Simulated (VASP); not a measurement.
# From one sheet to two: 1T-PtSe2 monolayer, part 3 of 5

Aim: relax 1T-PtSe2 monolayer, place its levels against the vacuum, then find how two sheets stack and bind.

VASP 6.6.1, plane waves and PAW; the level of theory is named at each step.

So far. Step 3 (Potential and states of the slab): The vacuum level lies 5.64 eV above the highest filled level at the upper face; both faces agree, as the slab has next to no dipole. Step 4 (The slab in a field, field -0.1): Energy at zero smearing: -15.18438 eV.

### 5. The slab in a field, field 0.1

Level of this step: PBE with D3(BJ); plane waves and PAW (Pt, Se) (VASP).

Contents of INCAR:

```
SYSTEM = PtSe2
PREC = Normal
ENCUT = 350
EDIFF = 1E-06
NELM = 120
ISMEAR = 0
SIGMA = 0.03
LREAL = .FALSE.
ALGO = Fast
GGA = PE
IVDW = 12
NBANDS = 17
LASPH = .TRUE.
LORBIT = 11
LWAVE = .FALSE.
LCHARG = .FALSE.
KPAR = 4
IDIPOL = 3
LDIPOL = .TRUE.
DIPOL = 0.5 0.5 0.5
EFIELD = 0.1
```

Contents of POSCAR:

```
PtSe2
1.0
    3.7028369166      0.0000000000      0.0000000000
   -1.8514184583      3.2067508358      0.0000000000
    0.0000000000      0.0000000000     22.0000000000
Pt Se
1 2
Direct
    0.0000000000      0.0000000000      0.5000000000
    0.3333333333      0.6666666667      0.4396979049
    0.6666666667      0.3333333333      0.5603020951
```

Contents of KPOINTS:

```
Automatic mesh
0
Gamma
9 9 1
0 0 0
```

The projector-augmented-wave data sets are Pt and Se (PBE family, release 64).

The run is started by

```bash
mpirun -np 4 vasp_std
```

What it wrote:

```text
[... set-up lines as in an earlier step ...]
 entering main loop
       N       E                     dE             d eps       ncg     rms          rms(c)
DAV:   1     0.146323591879E+03    0.14632E+03   -0.60868E+03   408   0.693E+02
DAV:   2    -0.122963534639E+01   -0.14755E+03   -0.14112E+03   631   0.155E+02
DAV:   3    -0.149282926229E+02   -0.13699E+02   -0.13625E+02   491   0.593E+01
DAV:   4    -0.151441899637E+02   -0.21590E+00   -0.21554E+00   558   0.851E+00
[...]
RMM:  18    -0.142861657927E+02   -0.58940E-05   -0.39645E-07   330   0.281E-03    0.519E-04
RMM:  19    -0.142861724348E+02   -0.66421E-05   -0.23947E-07   318   0.203E-03    0.313E-04
RMM:  20    -0.142861734021E+02   -0.96726E-06   -0.83936E-08   230   0.137E-03
   1 F= -.15184376E+02 E0= -.15184376E+02  d E =-.717855E-22
```

It took 5.8 s on 4 MPI ranks of Intel Xeon 6975P-C (Granite Rapids), shared host; peak memory 0.76 GiB; 22 s of CPU time.

OUTCAR, selected parts (step 5):

```text
 Edisp (eV)   -0.89820

  Total      -0.00646    -0.00646    -0.08491     0.00000     0.00000    -0.00000
  in kB      -0.03962    -0.03962    -0.52079     0.00000     0.00000    -0.00000
  external pressure =       -0.20 kB  Pullay stress =        0.00 kB

 POSITION                                       TOTAL-FORCE (eV/Angst)
 -----------------------------------------------------------------------------------
      0.00000      0.00000     11.00000         0.000000      0.000000      0.000370
     -0.00000      2.13783      9.67335         0.000000     -0.000000     -0.002829
      1.85142      1.06892     12.32665        -0.000000      0.000000      0.002459
 -----------------------------------------------------------------------------------
    total drift:                                0.000000      0.000000      0.000140

  FREE ENERGIE OF THE ION-ELECTRON SYSTEM (eV)
  ---------------------------------------------------
  free  energy   TOTEN  =       -15.1843755413 eV

  energy  without entropy=      -15.1843755413  energy(sigma->0) =      -15.18437554

[... 2 parts as in an earlier step ...]

[... 1 further part left out ...]
[key lines of the parts left out:]
E-fermi :  -2.8632
```

This step gave:

```yaml
dipole_moment: 0, 0, 0.03235 e·Å
```

Energy at zero smearing: -15.18438 eV.

### 6. With spin-orbit coupling

This step: PBE with D3(BJ), spin-orbit coupling; plane waves and PAW (Pt, Se) (VASP 6.6.1).

For heavy elements spin-orbit coupling shifts the highest filled levels.

Edit INCAR of step 5 so:

```diff
@@ -11,5 +11,9 @@
 IVDW = 12
-NBANDS = 17
+LNONCOLLINEAR = .TRUE.
+MAGMOM = 0 0 0 0 0 0 0 0 0
+NBANDS = 34
+GGA_COMPAT = .FALSE.
 LASPH = .TRUE.
-LORBIT = 11
+LSORBIT = .TRUE.
+LMAXMIX = 4
 LWAVE = .FALSE.
@@ -20,2 +24 @@
 DIPOL = 0.5 0.5 0.5
-EFIELD = 0.1
```

POSCAR is that of step 5.

KPOINTS is that of step 5.

Contents of KPOINTS_OPT:

```
Line mode
14
Line-mode
Reciprocal
  0.00000000   0.00000000   0.00000000 GAMMA
  0.50000000   0.00000000   0.00000000 M

  0.50000000   0.00000000   0.00000000 M
  0.33333333   0.33333333   0.00000000 K

  0.33333333   0.33333333   0.00000000 K
  0.00000000   0.00000000   0.00000000 GAMMA
```

The run is started by

```bash
mpirun -np 4 vasp_ncl
```

What it wrote:

```text
[... set-up lines as in an earlier step ...]
 entering main loop
       N       E                     dE             d eps       ncg     rms          rms(c)
DAV:   1     0.149430969543E+03    0.14943E+03   -0.59487E+03   832   0.697E+02
DAV:   2     0.277817616329E+01   -0.14665E+03   -0.13728E+03  1172   0.161E+02
DAV:   3    -0.151761441303E+02   -0.17954E+02   -0.17703E+02  1030   0.648E+01
DAV:   4    -0.155672329449E+02   -0.39109E+00   -0.38977E+00  1004   0.107E+01
DAV:   5    -0.155749178637E+02   -0.76849E-02   -0.76810E-02  1024   0.145E+00    0.140E+01
RMM:   6    -0.148867027511E+02    0.68822E+00   -0.44731E+00   893   0.119E+01    0.789E+00
RMM:   7    -0.147185793561E+02    0.16812E+00   -0.60607E-01   833   0.493E+00    0.419E+00
RMM:   8    -0.146909444541E+02    0.27635E-01   -0.35965E-02   965   0.129E+00    0.138E+00
RMM:   9    -0.146835829415E+02    0.73615E-02   -0.22980E-02   998   0.964E-01    0.220E-01
RMM:  10    -0.146839399199E+02   -0.35698E-03   -0.37141E-03  1038   0.320E-01    0.132E-01
RMM:  11    -0.146839445118E+02   -0.45919E-05   -0.43659E-04  1014   0.140E-01    0.437E-02
RMM:  12    -0.146839491835E+02   -0.46716E-05   -0.13805E-04  1051   0.703E-02    0.204E-02
RMM:  13    -0.146839550271E+02   -0.58436E-05   -0.47871E-05  1074   0.387E-02    0.843E-03
RMM:  14    -0.146839824342E+02   -0.27407E-04   -0.23154E-05   996   0.237E-02    0.520E-03
RMM:  15    -0.146840028822E+02   -0.20448E-04   -0.53889E-06   992   0.122E-02    0.277E-03
RMM:  16    -0.146840382025E+02   -0.35320E-04   -0.34405E-06   881   0.787E-03    0.191E-03
RMM:  17    -0.146840718668E+02   -0.33664E-04   -0.41505E-06   891   0.647E-03    0.127E-03
RMM:  18    -0.146840894149E+02   -0.17548E-04   -0.11259E-06   817   0.398E-03    0.113E-03
RMM:  19    -0.146840984044E+02   -0.89895E-05   -0.42702E-07   762   0.259E-03    0.428E-04
RMM:  20    -0.146841014291E+02   -0.30246E-05   -0.11265E-07   570   0.142E-03    0.461E-04
RMM:  21    -0.146841039295E+02   -0.25004E-05   -0.85580E-08   526   0.116E-03    0.127E-04
RMM:  22    -0.146841046913E+02   -0.76176E-06   -0.44735E-08   466   0.985E-04
   1 F= -.15582307E+02 E0= -.15582307E+02  d E =-.358286E-17  mag=     0.0000    -0.0000    -0.0000
 Start KPOINTS_OPT (optional k-point list driver)
k-point batch [1-12\42]
       N       E                     dE             ncg
DAV:   1    -0.115358222390E+03   -0.24358E+04      824
DAV:   2    -0.180192770143E+04   -0.16866E+04     1146
DAV:   3    -0.203600836196E+04   -0.23408E+03     1026
DAV:   4    -0.204183901812E+04   -0.58307E+01     1012
DAV:   5    -0.204194803481E+04   -0.10902E+00     1046
DAV:   6    -0.204195185919E+04   -0.38244E-02     1140
DAV:   7    -0.204195194057E+04   -0.81376E-04     1124
DAV:   8    -0.204195194374E+04   -0.31769E-05      988
DAV:   9    -0.204195194393E+04   -0.18416E-06      740
[...]
k-point batch [37-42\42]
       N       E                     dE             ncg
DAV:   1     0.261153123642E+04   -0.40351E+03      424
DAV:   2     0.180748194370E+04   -0.80405E+03      554
DAV:   3     0.169176514214E+04   -0.11572E+03      522
DAV:   4     0.168898696481E+04   -0.27782E+01      520
DAV:   5     0.168892468416E+04   -0.62281E-01      550
DAV:   6     0.168892252358E+04   -0.21606E-02      600
DAV:   7     0.168892249239E+04   -0.31198E-04      572
DAV:   8     0.168892249070E+04   -0.16839E-05      530
DAV:   9     0.168892249062E+04   -0.78983E-07      396
```

Elapsed: 54 s, on 4 MPI ranks; peak memory 1.7 GiB; 3.5 min of CPU time.

From OUTCAR (step 6):

```text
   k-points           NKPTS =     12   k-points in BZ     NKDIM =     12   number of bands    NBANDS=     34

   NELECT =      22.0000    total number of electrons

 dipolmoment           0.000000      0.000000     -0.000000 electrons x Angstroem

 E-fermi :  -2.6855

 k-point     1 :       0.0000    0.0000    0.0000
  band No.  band energies     occupation
    ...
     18      -3.8576      1.00000
     19      -3.2160      1.00000
     20      -3.2160      1.00000
     21      -2.8544      1.00000
     22      -2.8544      1.00000
     23      -0.1271      0.00000
     24      -0.1271      0.00000
     25      -0.0877      0.00000
     26      -0.0877      0.00000
     27       1.4367      0.00000
    ...

 Edisp (eV)   -0.89820

  Total       0.06012     0.06012     0.00041    -0.00000     0.00000     0.00000
  in kB       0.36870     0.36870     0.00250    -0.00000     0.00000     0.00000
  external pressure =        0.25 kB  Pullay stress =        0.00 kB

 POSITION                                       TOTAL-FORCE (eV/Angst)
 -----------------------------------------------------------------------------------
      0.00000      0.00000     11.00000        -0.000000      0.000000      0.000000
     -0.00000      2.13783      9.67335        -0.000000     -0.000000     -0.034170
      1.85142      1.06892     12.32665         0.000000      0.000000      0.034170
 -----------------------------------------------------------------------------------
    total drift:                               -0.000000     -0.000000      0.000000

  FREE ENERGIE OF THE ION-ELECTRON SYSTEM (eV)
  ---------------------------------------------------
  free  energy   TOTEN  =       -15.5823068304 eV

  energy  without entropy=      -15.5823068304  energy(sigma->0) =      -15.58230683

 vacuum level on the upper side and lower side of the slab         2.498         2.498

 Spin-Orbit-Coupling matrix elements
 Ion:    1  E_soc:     -0.7393759
 Ion:    2  E_soc:     -0.0292441
 Ion:    3  E_soc:     -0.0292441

[... 7 parts as in an earlier step ...]

[... 8 further parts left out ...]
```

This step gave:

```
electronic cycles                 : 22
free energy (TOTEN)               : -15.58 eV
Fermi energy                      : -2.686 eV
least gap on mesh and path        : 1.155 eV
least direct gap on mesh and path : 1.406 eV
dipole moment                     : 0, 0, 0 e·Å
```

On-site spin-orbit energy by atom:

| atom | on-site spin-orbit energy (eV) |
| --- | --- |
| Pt1 | -0.739 |
| Se2 | -0.029 |
| Se3 | -0.029 |

The electronic bands at the labelled points (eV, zero at the valence-band top; v1 is the highest filled band, c1 the lowest empty one):

| point | v4 | v3 | v2 | v1 | c1 | c2 | c3 | c4 |
| --- | --- | --- | --- | --- | --- | --- | --- | --- |
| Γ | -0.36 | -0.36 | 0.00 | 0.00 | 2.73 | 2.73 | 2.77 | 2.77 |
| 0.46 of the way | -0.52 | -0.52 | -0.27 | -0.27 | 1.15 | 1.15 | 2.34 | 2.34 |
| M | -1.91 | -1.91 | -1.60 | -1.60 | 2.21 | 2.21 | 2.48 | 2.48 |
| 0.46 of the way | -1.49 | -1.49 | -1.16 | -1.16 | 1.76 | 1.76 | 2.07 | 2.07 |
| K | -1.26 | -1.26 | -1.08 | -1.08 | 1.56 | 1.56 | 1.57 | 1.57 |
| 0.46 of the way | -1.06 | -1.06 | -0.27 | -0.27 | 1.43 | 1.43 | 1.74 | 1.74 |
| Γ | -0.36 | -0.36 | 0.00 | 0.00 | 2.73 | 2.73 | 2.77 | 2.77 |

The path shows an indirect gap of 1.15 eV (valence top at Γ, conduction bottom between Γ and M). The least direct gap is 1.42 eV.

### 7. A rigid stacking

This step: PBE with D3(BJ); plane waves and PAW (Pt, Se) (VASP 6.6.1).

System of this step: bilayer of 1T-PtSe2 monolayer. The cell holds 6 atoms: 2 Pt and 4 Se. Cell: a = 3.703 Å, b = 3.703 Å, c = 25.407 Å, α = 90.0°, β = 90.0°, γ = 120.0°. upper sheet same orientation, shifted by (0.00, 0.00). Vacuum lies along c.

Two rigid sheets are set at a typed distance in several high-symmetry stackings, to find where to start. The upper sheet is shifted or turned in the plane and never flipped over.

Contents of INCAR:

```
SYSTEM = PtSe2
PREC = Normal
ENCUT = 350
EDIFF = 1E-05
NELM = 120
ISMEAR = 0
SIGMA = 0.03
LREAL = .FALSE.
ALGO = Fast
GGA = PE
IVDW = 12
NBANDS = 28
LASPH = .TRUE.
LORBIT = 11
LWAVE = .FALSE.
LCHARG = .FALSE.
KPAR = 4
IDIPOL = 3
LDIPOL = .TRUE.
DIPOL = 0.5 0.5 0.5
```

Contents of POSCAR:

```
PtSe2
1.0
    3.7028369166      0.0000000000      0.0000000000
   -1.8514184583      3.2067508358      0.0000000000
    0.0000000000      0.0000000000     25.4065843688
Pt Se
2 4
Direct
    0.0000000000      0.0000000000      0.3867755700
    0.0000000000      0.0000000000      0.6132244300
    0.3333333300      0.6666666700      0.3345589400
    0.6666666700      0.3333333300      0.4389921900
    0.3333333300      0.6666666700      0.5610078100
    0.6666666700      0.3333333300      0.6654410600
```

KPOINTS is that of step 6.

The run is started by

```bash
mpirun -np 4 vasp_std
```

What it wrote:

```text
[banner, memory and clock lines left out]
running    4 mpi-ranks, on    1 nodes
 distrk:  each k-point on    1 cores,    4 groups
 distr:  one band on    1 cores,    1 groups

 POSCAR found type information on POSCAR PtSe
 POSCAR found :  2 types and       6 ions
 LDA part: xc-table for (Slater+PW92), standard interpolation
 POSCAR, INCAR and KPOINTS ok, starting setup
 FFT: planning ... GRIDC
 FFT: planning ... GRID_SOFT
 FFT: planning ... GRID
 WAVECAR not read
 entering main loop
       N       E                     dE             d eps       ncg     rms          rms(c)
DAV:   1     0.276687470944E+03    0.27669E+03   -0.13936E+04   672   0.918E+02
DAV:   2    -0.300952451970E+01   -0.27970E+03   -0.26858E+03   948   0.206E+02
DAV:   3    -0.295766975505E+02   -0.26567E+02   -0.26023E+02   812   0.698E+01
DAV:   4    -0.302249143489E+02   -0.64822E+00   -0.64391E+00   836   0.115E+01
DAV:   5    -0.302378514679E+02   -0.12937E-01   -0.12929E-01   832   0.161E+00    0.175E+01
RMM:   6    -0.289366116389E+02    0.13012E+01   -0.91094E+00   689   0.144E+01    0.950E+00
RMM:   7    -0.286280947944E+02    0.30852E+00   -0.13418E+00   677   0.625E+00    0.443E+00
RMM:   8    -0.285579004556E+02    0.70194E-01   -0.13487E-01   717   0.215E+00    0.676E-01
RMM:   9    -0.285560255817E+02    0.18749E-02   -0.51877E-02   741   0.111E+00    0.249E-01
RMM:  10    -0.285562237566E+02   -0.19817E-03   -0.56306E-03   796   0.380E-01    0.189E-01
RMM:  11    -0.285563971366E+02   -0.17338E-03   -0.12830E-03   807   0.165E-01    0.102E-01
RMM:  12    -0.285564728904E+02   -0.75754E-04   -0.36339E-04   802   0.896E-02    0.445E-02
RMM:  13    -0.285564862753E+02   -0.13385E-04   -0.96433E-05   741   0.510E-02    0.229E-02
RMM:  14    -0.285565198594E+02   -0.33584E-04   -0.41949E-05   572   0.288E-02    0.768E-03
RMM:  15    -0.285565269936E+02   -0.71342E-05   -0.99385E-06   427   0.138E-02
   1 F= -.30703992E+02 E0= -.30703992E+02  d E =-.424057E-11
```

It took 7.8 s on 4 MPI ranks; peak memory 0.88 GiB; 29 s of CPU time.

OUTCAR, selected parts (step 7):

```text
   k-points           NKPTS =     12   k-points in BZ     NKDIM =     12   number of bands    NBANDS=     28

   ENCUT  =  350.0 eV  25.72 Ry    5.07 a.u.   5.65  5.65 38.76*2*pi/ulx,y,z

   NELECT =      44.0000    total number of electrons

 E-fermi :  -0.6442

 k-point     1 :       0.0000    0.0000    0.0000
  band No.  band energies     occupation
    ...
     18      -1.2423      2.00000
     19      -1.2423      2.00000
     20      -1.1668      2.00000
     21      -1.1668      2.00000
     22      -1.1494      2.00000
     23       1.6771      0.00000
     24       1.6771      0.00000
     25       1.8295      0.00000
     26       1.8295      0.00000
     27       3.3976      0.00000
    ...

 Edisp (eV)   -2.14747

  Total       0.04874     0.04874    -0.89928    -0.00000     0.00000     0.00000
  in kB       0.25885     0.25885    -4.77596    -0.00000     0.00000     0.00000
  external pressure =       -1.42 kB  Pullay stress =        0.00 kB

 POSITION                                       TOTAL-FORCE (eV/Angst)
 -----------------------------------------------------------------------------------
      0.00000      0.00000      9.82665        -0.000000      0.000000      0.147636
      0.00000      0.00000     15.57994        -0.000000      0.000000     -0.147636
     -0.00000      2.13783      8.50000         0.000000     -0.000000     -0.027820
      1.85142      1.06892     11.15329         0.000000      0.000000      0.041281
     -0.00000      2.13783     14.25329         0.000000     -0.000000     -0.041281
      1.85142      1.06892     16.90658        -0.000000      0.000000      0.027820
 -----------------------------------------------------------------------------------
    total drift:                               -0.000000      0.000000      0.000000

  FREE ENERGIE OF THE ION-ELECTRON SYSTEM (eV)
  ---------------------------------------------------
  free  energy   TOTEN  =       -30.7039924082 eV

  energy  without entropy=      -30.7039924082  energy(sigma->0) =      -30.70399241

 vacuum level on the upper side and lower side of the slab         4.453         4.453

[... 2 parts as in an earlier step ...]

[... 14 further parts left out ...]
```

This step gave:

- electronic cycles: 15
- electrons: 44
- free energy (TOTEN): -30.70 eV
- Fermi energy: -0.6442 eV
- gap on the k-mesh: 0.7995 eV
- least direct gap on the k-mesh: 1.119 eV

Force by atom:

| atom | x (eV/Å) | y (eV/Å) | z (eV/Å) | size |
| --- | --- | --- | --- | --- |
| Pt1 | 0.000 | 0.000 | 0.148 | 0.148 |
| Pt2 | 0.000 | 0.000 | -0.148 | 0.148 |
| Se3 | 0.000 | 0.000 | -0.028 | 0.028 |
| Se4 | 0.000 | 0.000 | 0.041 | 0.041 |
| Se5 | 0.000 | 0.000 | -0.041 | 0.041 |
| Se6 | 0.000 | 0.000 | 0.028 | 0.028 |

Energy at zero smearing: -30.70399 eV.

### 8. A rigid stacking

INCAR is that of step 7.

Contents of POSCAR:

```
PtSe2
1.0
    3.7028369166      0.0000000000      0.0000000000
   -1.8514184583      3.2067508358      0.0000000000
    0.0000000000      0.0000000000     25.4065843688
Pt Se
2 4
Direct
    0.0000000000      0.0000000000      0.3867755700
    0.3333333300      0.6666666700      0.6132244300
    0.3333333300      0.6666666700      0.3345589400
    0.6666666700      0.3333333300      0.4389921900
    0.6666666700      0.3333333300      0.5610078100
    0.0000000000      1.0000000000      0.6654410600
```

KPOINTS is that of step 7.

The run is started by

```bash
mpirun -np 4 vasp_std
```

What it wrote:

```text
[... set-up lines as in an earlier step ...]
 entering main loop
       N       E                     dE             d eps       ncg     rms          rms(c)
DAV:   1     0.278370223951E+03    0.27837E+03   -0.13932E+04   672   0.918E+02
DAV:   2    -0.275848460065E+01   -0.28113E+03   -0.27188E+03   932   0.205E+02
DAV:   3    -0.294036279395E+02   -0.26645E+02   -0.26101E+02   816   0.697E+01
DAV:   4    -0.299863272499E+02   -0.58270E+00   -0.57843E+00   832   0.112E+01
[...]
RMM:  17    -0.283752914359E+02   -0.16813E-04   -0.37131E-06   410   0.766E-03    0.195E-03
RMM:  18    -0.283753046753E+02   -0.13239E-04   -0.30153E-06   340   0.596E-03    0.139E-03
RMM:  19    -0.283753068290E+02   -0.21537E-05   -0.82161E-07   184   0.391E-03
   1 F= -.30517130E+02 E0= -.30517130E+02  d E =-.270604E-12
```

The job ended after 11 s (4 MPI ranks; peak memory 0.88 GiB).

Parts of OUTCAR (step 8):

```text
 Edisp (eV)   -2.14182

  Total       0.35372     0.35372     1.22040     0.00000    -0.00000    -0.00000
  in kB       1.87854     1.87854     6.48138     0.00000    -0.00000    -0.00000
  external pressure =        3.41 kB  Pullay stress =        0.00 kB

 POSITION                                       TOTAL-FORCE (eV/Angst)
 -----------------------------------------------------------------------------------
      0.00000      0.00000      9.82665        -0.000000     -0.000000     -0.039259
     -0.00000      2.13783     15.57994         0.000000      0.000000      0.039259
     -0.00000      2.13783      8.50000        -0.000000     -0.000000     -0.016220
      1.85142      1.06892     11.15329         0.000000     -0.000000     -0.329226
      1.85142      1.06892     14.25329        -0.000000      0.000000      0.329226
      0.00000      0.00000     16.90658         0.000000     -0.000000      0.016220
 -----------------------------------------------------------------------------------
    total drift:                               -0.000001      0.000001     -0.000007

  FREE ENERGIE OF THE ION-ELECTRON SYSTEM (eV)
  ---------------------------------------------------
  free  energy   TOTEN  =       -30.5171296669 eV

  energy  without entropy=      -30.5171296669  energy(sigma->0) =      -30.51712967

[... 2 parts as in an earlier step ...]

[... 1 further part left out ...]
[key lines of the parts left out:]
E-fermi :  -0.3033
```

Energy at zero smearing: -30.51713 eV.

[end of part 3 of 5]

[Lines on the potential files, build, host, timing and source positions are cut from VASP's logs without a mark.]

[Logs are printed without paths, hosts, clocks, repeated set-up lines and the standing remarks that a program may print on its own settings, such as how far it seeks lower states.]

[Hosts, paths, dates, database ids (printed as entryN), source tags and the programs' standing remarks are cut or masked in the printed files.]

[Runs that stopped without an error message from VASP are left out.]

[In band tables of VASP the shares of atoms and orbitals are scaled to a sum of 1 inside the atoms' spheres.]
